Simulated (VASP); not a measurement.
A VASP calculation is set up with these files.

### INCAR
```
SYSTEM = Mg2Sn
PREC = Accurate
ENCUT = 400
EDIFF = 1E-6
NELM = 100
ALGO = Normal
LREAL = .FALSE.
LASPH = .TRUE.
ISMEAR = 0
SIGMA = 0.05
GGA = PE
LMAXMIX = 4
LWAVE = .FALSE.
LCHARG = .FALSE.
ISIF = 2
ISPIN = 2
MAGMOM = 1.0 1.0 1.0 1.0
```

KPOINTS:
```
Automatic mesh
0
Gamma
5 5 5
0 0 0
```

POSCAR:
```
Mg2Sn
1
    0.0000000000     3.3800000000     3.3800000000
    3.3800000000     0.0000000000     3.3800000000
    3.3800000000     3.3800000000     0.0000000000
Mg Sn
2 1
Direct
  0.2500000000   0.2500000000   0.2500000000
  0.7500000000   0.7500000000   0.7500000000
  0.0000000000   0.0000000000   0.0000000000
```

POTCAR, in this order: Mg Sn_d (PBE.64 set). Program: vasp_std.

### Question
One choice in this input is risky. Which, and does it do harm here?

### Answer
The risk: MAGMOM holds more values than there are atoms. Here it does no harm: the run (PBE GGA, plane waves, VASP's PBE PAW potentials (set 64)) converges to the same energy and pressure as with the safe setting.
**OSZICAR**
```
       N       E                     dE             d eps       ncg     rms          rms(c)
DAV:   1     0.869919113858E+02    0.86992E+02   -0.71644E+03   607   0.982E+02
DAV:   2     0.351099130478E-01   -0.86957E+02   -0.84625E+02   628   0.271E+02
DAV:   3    -0.687921879628E+01   -0.69143E+01   -0.68342E+01   796   0.746E+01
DAV:   4    -0.705102807983E+01   -0.17181E+00   -0.17178E+00   686   0.124E+01
DAV:   5    -0.705755665405E+01   -0.65286E-02   -0.65285E-02   921   0.210E+00    0.660E+00
DAV:   6    -0.740864152359E+01   -0.35108E+00   -0.46533E-01   705   0.339E+00    0.261E+00
DAV:   7    -0.736809006419E+01    0.40551E-01   -0.13772E-01   663   0.226E+00    0.144E+00
DAV:   8    -0.735671312556E+01    0.11377E-01   -0.41418E-02   754   0.171E+00    0.588E-01
DAV:   9    -0.735638666140E+01    0.32646E-03   -0.35190E-03   712   0.569E-01    0.297E-01
DAV:  10    -0.735671999622E+01   -0.33333E-03   -0.96355E-04   685   0.321E-01    0.884E-02
DAV:  11    -0.735686915515E+01   -0.14916E-03   -0.22080E-04   757   0.153E-01    0.254E-02
DAV:  12    -0.735689399403E+01   -0.24839E-04   -0.62998E-05   705   0.919E-02    0.130E-02
DAV:  13    -0.735689095227E+01    0.30418E-05   -0.92218E-06   656   0.297E-02    0.796E-03
DAV:  14    -0.735689189178E+01   -0.93951E-06   -0.43154E-06   642   0.153E-02
   1 F= -.73568919E+01 E0= -.73560763E+01  d E =-.163114E-02  mag=     0.0001
```

The compound is Mg2Sn in the antifluorite structure. The cell was not relaxed at this level.
